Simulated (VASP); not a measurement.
Cd2CuO3:

```
CELL_PARAMETERS angstrom
4.50384 0.00000 0.00000
-2.25192 3.90044 0.00000
0.00000 0.00000 4.79523
ATOMIC_POSITIONS crystal
Cd 0.33333 0.66667 0.50000
Cd 0.66667 0.33333 0.50000
Cu 0.00000 0.00000 0.50000
O 0.33333 0.66667 0.00000
O 0.66667 0.33333 0.00000
O 0.00000 0.00000 0.00000
```

The cell was built by a generator and needn't be a form met in nature.

| Property | Result |
| --- | --- |
| Program | VASP 6.6.1 |
| Task | relaxation of cell and atoms |
| Functional | PBE |
| Potentials or basis | VASP PAW PBE potentials, release 64 (Cd, Cu, O) |
| Cutoff | 520 eV |
| k mesh | 4 × 4 × 3 |
| Occupations | gaussian, width 0.15 eV |
| Spin | no spin polarisation |

At the start: pressure 7.3 GPa; volume 14.04 Å³/atom.

Problem. Where does the relaxation end?

Solution. Over 11 steps the energy falls by 843.8 meV/atom and the volume is 16.30 Å³/atom (+16.1 %); space group P6/mmm (No. 191, to 0.05 Å).

Step by step:
```
step  energy change (eV)  largest force (eV/Å)  pressure (GPa)  volume (Å³)
   1              0.0000                0.0000            7.26        84.24
   2             -3.0646                0.0000           -6.57        91.19
   3             17.5428                0.0000          112.15        99.19
   4             -3.8058                0.0000           -5.84        92.89
   5             -4.6135                0.0000            8.77        98.11
   6             -4.9406                0.0000           -2.35        95.98
   7             -5.0526                0.0000           -0.50        96.69
   8             -5.0611                0.0000            0.97        96.92
   9             -5.0556                0.0000            1.35        97.07
  10             -5.0240                0.0000           -3.23        99.47
  11             -5.0628                0.0000            0.02        97.79
```

Final structure:
```
CELL_PARAMETERS angstrom
5.43037 0.00000 0.00000
-2.71518 4.70283 0.00000
0.00000 0.00000 3.82917
ATOMIC_POSITIONS crystal
Cd 0.33333 0.66667 0.50000
Cd 0.66667 0.33333 0.50000
Cu 0.00000 0.00000 0.50000
O 0.33333 0.66667 0.00000
O 0.66667 0.33333 0.00000
O 0.00000 0.00000 0.00000
```

Caveat: the k mesh is coarse (spacing up to 0.44 Å⁻¹), so the values aren't converged; the volume moved by over 15 % at a fixed basis, so the end points are rough; an odd number of electrons without spin polarisation forces a metal; a magnetic or distorted state may lie lower; the run has no spin polarisation; the relaxation stopped at a loose force limit of 0.08 eV/Å, so its end isn't a converged minimum.

The PBE cell relaxation behind this (6 atoms in its input) took 2 min of wall time on one MPI rank of Intel Xeon Platinum 8488C (Sapphire Rapids). Launch command: `mpirun -np 1 vasp_std > vasp.out`. The host was shared with other jobs, which can slow a run.
